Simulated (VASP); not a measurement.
VASP runs on HgTe (space group F-43m) share one base input (PBE GGA, plane waves, VASP's PBE PAW potentials (set 64)) and change the settings named in each case.

POSCAR:
```
HgTe
4.7309080
  0.0000000000   0.7071067541   0.7071067541
  0.7071067541   0.0000000000   0.7071067541
  0.7071067541   0.7071067541   0.0000000000
Hg Te
1 1
Direct
  0.0000000000   0.0000000000   0.0000000000
  0.2500000000   0.2500000000   0.2500000000
```

**INCAR**
```
ENCUT = 300   # plane-wave cut-off (eV)
LCHARG = F
ALGO = Normal
NELM = 100
LMAXMIX = 6   # l cut-off of mixed one-centre charges
GGA = PE
SIGMA = 0.2   # width (eV)
ISIF = 2   # forces and stress, cell fixed
LREAL = F   # projection in real space or not
ISMEAR = 0
PREC = Accurate
LASPH = T   # aspherical one-centre terms
SYSTEM = HgTe
EDIFF = 1E-6   # SCF stop (eV)
LWAVE = F
```

KPOINTS:
```
Automatic mesh
0
Gamma
7 7 7
0 0 0
```

POTCAR, in this order: Hg Te (PBE.64 set). Program: vasp_std.

| change | E (eV/atom) | P (GPa) | −TS (eV) |
|---|---|---|---|
| base run | -1.8224 | -0.76 | -0.0015 |
| GGA removed, POTCAR Hg Te (LDA.64 set) | -2.4632 | -4.16 | -0.0015 |
| GGA_COMPAT = .FALSE., LNONCOLLINEAR = .TRUE., LSORBIT = .TRUE., MAGMOM = 0.0 0.0 0.0 0.0 0.0 0.0, program vasp_ncl | [?] | [?] | [?] |
| KPOINTS 3×3×3 Γ-centred mesh | [?] | [?] | [?] |

Question: Complete the blanks.

Answer: 
- KPOINTS 3×3×3 Γ-centred mesh, E (eV/atom): -1.6948
- KPOINTS 3×3×3 Γ-centred mesh, P (GPa): 0.33
- KPOINTS 3×3×3 Γ-centred mesh, −TS (eV): -0.0114
- GGA_COMPAT = .FALSE., LNONCOLLINEAR = .TRUE., LSORBIT = .TRUE., MAGMOM = 0.0 0.0 0.0 0.0 0.0 0.0, program vasp_ncl, E (eV/atom): -2.0180
- GGA_COMPAT = .FALSE., LNONCOLLINEAR = .TRUE., LSORBIT = .TRUE., MAGMOM = 0.0 0.0 0.0 0.0 0.0 0.0, program vasp_ncl, P (GPa): -0.94
- GGA_COMPAT = .FALSE., LNONCOLLINEAR = .TRUE., LSORBIT = .TRUE., MAGMOM = 0.0 0.0 0.0 0.0 0.0 0.0, program vasp_ncl, −TS (eV): -0.0015

Energies of different potentials or functionals have different zeros.

The structure comes from a computed database's HgTe entry; how it stands against other phases isn't given here. The cell was not relaxed at this level.
